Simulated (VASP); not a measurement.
These are LDA (Ceperley-Alder, Perdew-Zunger), VASP's LDA PAW potentials (set 64) (plane waves; VASP) values and carry that method's errors.

Input for VASP

KPOINTS:
```
K-points
0
gamma
  12 12 10
0 0 0
```

File POSCAR:
```
MoP
1.0
  3.2347600000   0.0000000000   0.0000000000
 -1.6173800000   2.8013840000   0.0000000000
  0.0000000000   0.0000000000   3.1822800000
Mo P
1 1
direct
  0.0000000000   0.0000000000   0.0000000000
  0.3333330000   0.6666670000   0.5000000000
```

INCAR:
```
ALGO = Normal   # blocked Davidson
PREC = Accurate
SYSTEM = MoP
EDIFFG = -0.01   # ionic stop
ISMEAR = 1   # Methfessel-Paxton
EDIFF = 1E-6   # SCF stop (eV)
ISIF = 3   # ions, shape and volume
LWAVE = .FALSE.
LMAXMIX = 4   # l cut-off of mixed one-centre charges
LREAL = .FALSE.
SIGMA = 0.1   # width (eV)
LASPH = .TRUE.   # aspherical one-centre terms
NSW = 60   # most ionic steps
ENCUT = 400   # plane-wave cut-off (eV)
NELM = 100   # most electronic steps
IBRION = 2   # conjugate gradients
LCHARG = .FALSE.
```

POTCAR, in this order: Mo_sv P (LDA.64 set). Program: vasp_std.

The resulting files:

**OUTCAR**
```
 ion  position               nearest neighbor table
   1  0.000  0.000  0.000-   2 2.45   2 2.45   2 2.45   2 2.45   2 2.45   2 2.45
   2  0.333  0.667  0.500-   1 2.45   1 2.45   1 2.45   1 2.45   1 2.45   1 2.45
  LATTYP: Found a hexagonal cell.
 ALAT       =     3.2347600000
 C/A-ratio  =     0.9837762307
 Subroutine PRICEL returns:
 Original cell was already a primitive cell.
 Subroutine GETGRP returns: Found 12 space group operations
The static configuration has the point symmetry D_3h.
The dynamic configuration has the point symmetry D_3h.
 Subroutine INISYM returns: Found 12 space group operations
 Subroutine IBZKPT returns following result:
 Found    114 irreducible k-points:

 Following reciprocal coordinates:
            Coordinates               Weight
  0.000000  0.000000  0.000000      1.000000
  0.083333  0.000000  0.000000      6.000000
  0.166667  0.000000  0.000000      6.000000
  0.250000  0.000000  0.000000      6.000000
  0.333333  0.000000  0.000000      6.000000
  0.416667  0.000000  0.000000      6.000000
  0.500000  0.000000  0.000000      3.000000
  0.083333  0.083333  0.000000      6.000000
  0.166667  0.083333  0.000000     12.000000
  0.250000  0.083333  0.000000     12.000000
  0.333333  0.083333  0.000000     12.000000
  0.416667  0.083333  0.000000     12.000000
  0.166667  0.166667  0.000000      6.000000
  0.250000  0.166667  0.000000     12.000000
  0.333333  0.166667  0.000000     12.000000
  0.416667  0.166667  0.000000      6.000000
  0.250000  0.250000  0.000000      6.000000
  0.333333  0.250000  0.000000     12.000000
  0.333333  0.333333  0.000000      2.000000
  0.000000  0.000000  0.100000      2.000000
  0.083333  0.000000  0.100000     12.000000
  0.166667  0.000000  0.100000     12.000000
  0.250000  0.000000  0.100000     12.000000
  0.333333  0.000000  0.100000     12.000000
  0.416667  0.000000  0.100000     12.000000
  0.500000  0.000000  0.100000      6.000000
  0.083333  0.083333  0.100000     12.000000
  0.166667  0.083333  0.100000     24.000000
  0.250000  0.083333  0.100000     24.000000
  0.333333  0.083333  0.100000     24.000000
  0.416667  0.083333  0.100000     24.000000
  0.166667  0.166667  0.100000     12.000000
  0.250000  0.166667  0.100000     24.000000
  0.333333  0.166667  0.100000     24.000000
  0.416667  0.166667  0.100000     12.000000
  0.250000  0.250000  0.100000     12.000000
  0.333333  0.250000  0.100000     24.000000
  0.333333  0.333333  0.100000      4.000000
  0.000000  0.000000  0.200000      2.000000
  0.083333  0.000000  0.200000     12.000000
   k-points           NKPTS =    114   k-points in BZ     NKDIM =    114   number of bands    NBANDS=     13
   number of dos      NEDOS =    301   number of ions     NIONS =      2
   total plane-waves  NPLWV =  13824
   dimension x,y,z NGX =    24 NGY =   24 NGZ =   24
   dimension x,y,z NGXF=    48 NGYF=   48 NGZF=   48
   ions per type =               1   1
   PREC   = accura    normal or accurate (medium, high low for compatibility)
   ISTART =      0    job   : 0-new  1-cont  2-samecut
   ICHARG =      2    charge: 1-file 2-atom 10-const
   ISPIN  =      1    spin polarized calculation?
   LNONCOLLINEAR =      F non collinear calculations
   LSORBIT =      F    spin-orbit coupling
   INIWAV =      1    electr: 0-lowe 1-rand  2-diag
   ENCUT  =  400.0 eV  29.40 Ry    5.42 a.u.   5.28  5.28  5.19*2*pi/ulx,y,z
   NELM   =    100;   NELMIN=  2; NELMDL= -5     # of ELM steps
   EDIFF  = 0.1E-05   stopping-criterion for ELM
   LREAL  =      F    real-space projection
   NLSPLINE    = F    spline interpolate recip. space projectors
...
```

### OSZICAR
```
       N       E                     dE             d eps       ncg     rms          rms(c)
DAV:   1     0.105629184730E+03    0.10563E+03   -0.86880E+03  2980   0.115E+03
DAV:   2    -0.177008928019E+02   -0.12333E+03   -0.12076E+03  3344   0.335E+02
DAV:   3    -0.207171823047E+02   -0.30163E+01   -0.29807E+01  3727   0.488E+01
DAV:   4    -0.207388258859E+02   -0.21644E-01   -0.21634E-01  3234   0.437E+00
DAV:   5    -0.207390310626E+02   -0.20518E-03   -0.20517E-03  3724   0.399E-01    0.221E+01
DAV:   6    -0.197653487766E+02    0.97368E+00   -0.50093E+00  3434   0.209E+01    0.490E+00
DAV:   7    -0.197119948302E+02    0.53354E-01   -0.28092E-01  3109   0.521E+00    0.410E+00
DAV:   8    -0.196954202244E+02    0.16575E-01   -0.41995E-02  3334   0.172E+00    0.459E-01
DAV:   9    -0.196952215039E+02    0.19872E-03   -0.97149E-04  3249   0.315E-01    0.200E-01
DAV:  10    -0.196951811598E+02    0.40344E-04   -0.22196E-04  3499   0.164E-01    0.262E-02
DAV:  11    -0.196951787501E+02    0.24097E-05   -0.13868E-05  3269   0.421E-02    0.124E-02
DAV:  12    -0.196951787589E+02   -0.87821E-08   -0.42729E-07  1682   0.563E-03
   1 F= -.19695179E+02 E0= -.19695091E+02  d E =-.196952E+02
       N       E                     dE             d eps       ncg     rms          rms(c)
DAV:   1    -0.218680903844E+02   -0.21729E+01   -0.57374E+01  3124   0.982E+01    0.250E+01
DAV:   2    -0.197301395276E+02    0.21380E+01   -0.76101E+00  3124   0.332E+01    0.328E+00
DAV:   3    -0.196198949293E+02    0.11024E+00   -0.22926E-01  3419   0.495E+00    0.248E+00
DAV:   4    -0.195997472543E+02    0.20148E-01   -0.13671E-01  3214   0.356E+00    0.173E+00
DAV:   5    -0.196016077835E+02   -0.18605E-02   -0.30231E-03  3429   0.478E-01    0.972E-01
DAV:   6    -0.196021328345E+02   -0.52505E-03   -0.19421E-03  3194   0.333E-01    0.746E-02
DAV:   7    -0.196021127833E+02    0.20051E-04   -0.13144E-04  3439   0.112E-01    0.201E-02
DAV:   8    -0.196021119943E+02    0.78900E-06   -0.51002E-06  3239   0.246E-02
   2 F= -.19602112E+02 E0= -.19602012E+02  d E =0.930668E-01
       N       E                     dE             d eps       ncg     rms          rms(c)
DAV:   1    -0.208928342002E+02   -0.12907E+01   -0.28282E+01  3174   0.704E+01    0.123E+01
DAV:   2    -0.198213004967E+02    0.10715E+01   -0.63869E+00  3154   0.269E+01    0.205E+00
DAV:   3    -0.197272782290E+02    0.94022E-01   -0.24242E-01  3044   0.400E+00    0.109E+00
DAV:   4    -0.197178162004E+02    0.94620E-02   -0.10362E-01  3139   0.282E+00    0.598E-01
DAV:   5    -0.197177188473E+02    0.97353E-04   -0.21866E-03  3459   0.396E-01    0.518E-01
DAV:   6    -0.197187171092E+02   -0.99826E-03   -0.59595E-04  3179   0.237E-01    0.448E-02
DAV:   7    -0.197187230266E+02   -0.59173E-05   -0.57235E-05  3589   0.702E-02    0.442E-02
DAV:   8    -0.197187216384E+02    0.13881E-05   -0.89065E-06  3369   0.268E-02    0.205E-02
DAV:   9    -0.197187213572E+02    0.28124E-06   -0.10243E-06  1557   0.111E-02
   3 F= -.19718721E+02 E0= -.19718625E+02  d E =-.235426E-01
       N       E                     dE             d eps       ncg     rms          rms(c)
DAV:   1    -0.197188808841E+02   -0.15925E-03   -0.34718E-03  3174   0.768E-01    0.158E-01
DAV:   2    -0.197187476538E+02    0.13323E-03   -0.63915E-04  3159   0.280E-01    0.247E-02
DAV:   3    -0.197187388517E+02    0.88021E-05   -0.20265E-05  3074   0.374E-02    0.111E-02
DAV:   4    -0.197187375539E+02    0.12978E-05   -0.10620E-05  3279   0.312E-02    0.105E-02
DAV:   5    -0.197187376718E+02   -0.11789E-06   -0.16419E-07  1532   0.362E-03
   4 F= -.19718738E+02 E0= -.19718641E+02  d E =-.235589E-01
       N       E                     dE             d eps       ncg     rms          rms(c)
DAV:   1    -0.197188293843E+02   -0.91830E-04   -0.24133E-03  3149   0.641E-01    0.132E-01
DAV:   2    -0.197187370051E+02    0.92379E-04   -0.43976E-04  3139   0.233E-01    0.201E-02
DAV:   3    -0.197187308387E+02    0.61664E-05   -0.13993E-05  3054   0.311E-02    0.912E-03
DAV:   4    -0.197187299189E+02    0.91979E-06   -0.73889E-06  3289   0.261E-02
   5 F= -.19718730E+02 E0= -.19718633E+02  d E =-.235512E-01
       N       E                     dE             d eps       ncg     rms          rms(c)
DAV:   1    -0.197246732509E+02   -0.59424E-02   -0.21121E-01  2964   0.529E+00    0.457E-01
DAV:   2    -0.197204113815E+02    0.42619E-02   -0.72412E-03  2999   0.899E-01    0.184E-01
DAV:   3    -0.197194182159E+02    0.99317E-03   -0.22956E-03  3294   0.427E-01    0.522E-02
DAV:   4    -0.197194018500E+02    0.16366E-04   -0.91617E-05  3194   0.940E-02    0.393E-02
DAV:   5    -0.197194007316E+02    0.11184E-05   -0.64514E-06  3364   0.229E-02    0.312E-03
DAV:   6    -0.197194006934E+02    0.38241E-07   -0.29757E-07  1512   0.509E-03
   6 F= -.19719401E+02 E0= -.19719347E+02  d E =-.670774E-03
       N       E                     dE             d eps       ncg     rms          rms(c)
DAV:   1    -0.197194511058E+02   -0.50374E-04   -0.17523E-03  2964   0.482E-01    0.417E-02
DAV:   2    -0.197194160408E+02    0.35065E-04   -0.60368E-05  2989   0.823E-02    0.168E-02
DAV:   3    -0.197194076731E+02    0.83676E-05   -0.19588E-05  3284   0.394E-02    0.475E-03
DAV:   4    -0.197194075585E+02    0.11463E-06   -0.67462E-07  1752   0.837E-03
   7 F= -.19719408E+02 E0= -.19719352E+02  d E =-.677640E-03
       N       E                     dE             d eps       ncg     rms          rms(c)
DAV:   1    -0.197200962091E+02   -0.68854E-03   -0.17249E-02  3164   0.171E+00    0.350E-01
DAV:   2    -0.197194398550E+02    0.65635E-03   -0.31643E-03  3149   0.623E-01    0.537E-02
DAV:   3    -0.197193953568E+02    0.44498E-04   -0.10219E-04  3029   0.837E-02    0.241E-02
DAV:   4    -0.197193889828E+02    0.63741E-05   -0.53043E-05  3284   0.699E-02    0.230E-02
DAV:   5    -0.197193895765E+02   -0.59372E-06   -0.83337E-07  2042   0.810E-03
   8 F= -.19719390E+02 E0= -.19719334E+02  d E =0.179820E-04
       N       E                     dE             d eps       ncg     rms          rms(c)
DAV:   1    -0.197197264399E+02   -0.33746E-03   -0.75777E-03  3169   0.114E+00    0.233E-01
DAV:   2    -0.197194390677E+02    0.28737E-03   -0.13754E-03  3159   0.412E-01    0.359E-02
DAV:   3    -0.197194197686E+02    0.19299E-04   -0.44090E-05  3039   0.552E-02    0.162E-02
DAV:   4    -0.197194169092E+02    0.28595E-05   -0.23243E-05  3289   0.464E-02    0.155E-02
DAV:   5    -0.197194171630E+02   -0.25384E-06   -0.35293E-07  1592   0.532E-03
   9 F= -.19719417E+02 E0= -.19719362E+02  d E =-.960452E-05
```

File OUTCAR:
```
------------------------ aborting loop because EDIFF is reached ----------------------------------------
  FORCE on cell =-STRESS in cart. coord.  units (eV):
  Direction    XX          YY          ZZ          XY          YZ          ZX
  --------------------------------------------------------------------------------------
  Total       -0.0025883     -0.0025883     -0.0029052      0.0000000      0.0000000     -0.0000000
  in kB       -0.1488191     -0.1488190     -0.1670402      0.0000000      0.0000000     -0.0000000
  external PRESSURE =      -0.1548928 kB  Pullay stress =       0.0000000 kB
  volume of cell :       27.87
      direct lattice vectors                 reciprocal lattice vectors
     3.191990522  0.000000000 -0.000000000     0.313284138  0.180874703  0.000000000
    -1.595995261  2.764344559  0.000000000    -0.000000000  0.361749405 -0.000000000
    -0.000000000  0.000000000  3.158019349     0.000000000 -0.000000000  0.316654171
  FREE ENERGIE OF THE ION-ELECTRON SYSTEM (eV)
  ---------------------------------------------------
  free  energy   TOTEN  =       -19.7194171630 eV

  energy  without entropy=      -19.7192512740  energy(sigma->0) =      -19.71936187

 reached required accuracy - stopping structural energy minimisation
```
(Selected blocks of OUTCAR.)

### CONTCAR
```
MoP
   1.00000000000000
     3.1919905216728131    0.0000000000000000   -0.0000000000000000
    -1.5959952608364065    2.7643445585165409    0.0000000000000000
    -0.0000000000000000    0.0000000000000000    3.1580193488709671
  Mo              P
     1     1
Direct
     0.0000000000000000    0.0000000000000000    0.0000000000000000
     0.3333330000000032    0.6666669999999968    0.5000000000000000
```

Energy and stress use the plane-wave basis of the starting cell.

The structure comes from a computed database's MoP entry (P-6m2); how it stands against other phases isn't given here. This run relaxes it. Symmetry was kept, so distortions that lower it aren't found. The electron count is odd and the run is not spin-polarised, which forces a metal.
